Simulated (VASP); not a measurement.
A VASP calculation is set up with these files.

POSCAR:
```
AgGaSe2
1
   -2.9735554439     2.9735554439     5.4759196965
    2.9735554439    -2.9735554439     5.4759196965
    2.9735554439     2.9735554439    -5.4759196965
Ga Ag Se
2 2 4
Direct
  0.5000000000   0.5000000000   0.0000000000
  0.2500000000   0.7500000000   0.5000000000
  1.0000000000   0.0000000000   0.0000000000
  0.7500000000   0.2500000000   0.5000000000
  0.8750000000   0.8495930774   0.4745930774
  0.1504069226   0.6250000000   0.0254069226
  0.3750000000   0.4004069226   0.5254069226
  0.5995930774   0.1250000000   0.9745930774
```

INCAR:
```
# general
SYSTEM   =  AgGaSe2
PREC     =  Accurate
ENCUT    =  400   # plane-wave cut-off (eV)
LREAL    =  .FALSE.   # projection in real space or not
LASPH    =  .TRUE.

# electronic loop
EDIFF    =  1E-6
NELM     =  100   # most electronic steps
ALGO     =  Normal   # blocked Davidson
LMAXMIX  =  4   # l cut-off of mixed one-centre charges

# smearing
ISMEAR   =  0   # Gaussian
SIGMA    =  0.05   # width (eV)

# functional
GGA      =  PS

# ions
IBRION   =  2   # conjugate gradients
NSW      =  60
ISIF     =  3   # ions, shape and volume
EDIFFG   =  -0.02   # ionic stop

# output
LWAVE    =  .FALSE.
LCHARG   =  .FALSE.
```

File KPOINTS:
```
Automatic mesh
0
Gamma
5 5 5
0 0 0
```

POTCAR, in this order: Ga_d Ag Se (PBE.64 set). Program: vasp_std.

Question: Write an equivalent input for Quantum ESPRESSO's pw.x.

Answer: One equivalent input (not run):
```
&CONTROL
  calculation = 'vc-relax'
  pseudo_dir = './pseudo'
  outdir = './out'
  tprnfor = .true.
  tstress = .true.
  nstep = 60
  forc_conv_thr = 0.00078
/
&SYSTEM
  ibrav = 0
  nat = 8
  ntyp = 3
  ecutwfc = 86
  occupations = 'smearing'
  smearing = 'gaussian'
  degauss = 0.003675
  input_dft = 'pbesol'
/
&ELECTRONS
  conv_thr = 7.3e-08
  electron_maxstep = 100
/
&IONS
/
&CELL
/
ATOMIC_SPECIES
  Ga 69.723 Ga.upf
  Ag 107.868 Ag.upf
  Se 78.971 Se.upf
CELL_PARAMETERS angstrom
    -2.9735554    2.9735554    5.4759197
     2.9735554   -2.9735554    5.4759197
     2.9735554    2.9735554   -5.4759197
ATOMIC_POSITIONS crystal
  Ga   0.5000000  0.5000000  0.0000000
  Ga   0.2500000  0.7500000  0.5000000
  Ag   1.0000000  0.0000000  0.0000000
  Ag   0.7500000  0.2500000  0.5000000
  Se   0.8750000  0.8495931  0.4745931
  Se   0.1504069  0.6250000  0.0254069
  Se   0.3750000  0.4004069  0.5254069
  Se   0.5995931  0.1250000  0.9745931
K_POINTS automatic
  5 5 5 0 0 0
```
The two are equivalent in intent, not identical: the potentials are each code's own (VASP's PAW set, PseudoDojo norm-conserving files in pw.x), so ENCUT and ecutwfc are chosen apart and not converted; conv_thr bounds pw.x's estimated SCF error, while EDIFF bounds the energy change between steps; forc_conv_thr acts on force components and is met together with etot_conv_thr.

The compound is AgGaSe2 in the chalcopyrite structure. This run relaxes it. Symmetry was kept, so distortions that lower it aren't found. The start is the result of an earlier pass.
